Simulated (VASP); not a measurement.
Bulk C (diamond), strained as in a (001) film but without vacuum. The strain runs along an in-plane face diagonal of the cubic cell, with the other in-plane axis held fixed and the normal axis and ions relaxed with LDA. Gaps from LDA in VASP (PAW), over mesh and path in the film cell's folded zone.

```json
[
 {"strain (%)": "-1", "gap (eV)": "4.090"},
 {"strain (%)": "+1", "gap (eV)": "3.942"}
]
```

### Question
Take the line through the two rows and predict the gap at +2 %.

### Answer
The slope is -0.074 eV per cent, which gives 4.016 + (-0.074)(+2) = 3.87 eV. The run gave 3.73 eV, -0.14 eV from the line, so the dependence isn't linear over this range; another valley or band may have taken over.

The compound is C in the diamond structure.
